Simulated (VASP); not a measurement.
OSZICAR of a VASP run on Rb2Te (space group Fm-3m):

### OSZICAR
```
       N       E                     dE             d eps       ncg     rms          rms(c)
DAV:   1     0.121499934559E+03    0.12150E+03   -0.85781E+03   256   0.983E+02
DAV:   2    -0.107716759166E+01   -0.12258E+03   -0.12108E+03   344   0.201E+02
DAV:   3    -0.956918822905E+01   -0.84920E+01   -0.84827E+01   400   0.569E+01
DAV:   4    -0.979535009050E+01   -0.22616E+00   -0.22608E+00   392   0.775E+00
DAV:   5    -0.980028968004E+01   -0.49396E-02   -0.49396E-02   392   0.101E+00    0.446E+00
DAV:   6    -0.910051184849E+01    0.69978E+00   -0.14520E+00   256   0.449E+00    0.333E+00
DAV:   7    -0.897741066630E+01    0.12310E+00   -0.10889E+00   280   0.348E+00    0.179E+00
DAV:   8    -0.897914767916E+01   -0.17370E-02   -0.14804E-01   272   0.157E+00    0.468E-01
DAV:   9    -0.897819976184E+01    0.94792E-03   -0.14686E-02   344   0.489E-01    0.178E-01
DAV:  10    -0.897870495864E+01   -0.50520E-03   -0.88006E-04   352   0.127E-01    0.100E-01
DAV:  11    -0.897928016420E+01   -0.57521E-03   -0.56641E-04   256   0.118E-01    0.212E-02
DAV:  12    -0.897928344274E+01   -0.32785E-05   -0.89198E-05   368   0.462E-02    0.819E-03
DAV:  13    -0.897929141140E+01   -0.79687E-05   -0.13796E-05   256   0.164E-02    0.751E-03
DAV:  14    -0.897929129815E+01    0.11325E-06   -0.38472E-06   288   0.829E-03
   1 F= -.89792913E+01 E0= -.89792913E+01  d E =-.897929E+01
```

**Question.** Which electronic solver shows in the log?

**Answer.** It is blocked Davidson (ALGO = Normal, or the opening steps of other solvers). The INCAR had ALGO = Normal.

**Question.** Can the final energy be trusted as converged?

**Answer.** Self-consistency was reached. It stopped with EDIFF = 1E-6, NELM = 100, NSW = 60 and EDIFFG = -0.02 after 1 ionic step (LDA (Ceperley-Alder, Perdew-Zunger), plane waves, VASP's LDA PAW potentials (set 64)).

The structure comes from a computed database's Rb2Te entry (Fm-3m); how it stands against other phases isn't given here. It was relaxed first, which changed the volume by -9 %. The start is the result of an earlier pass.
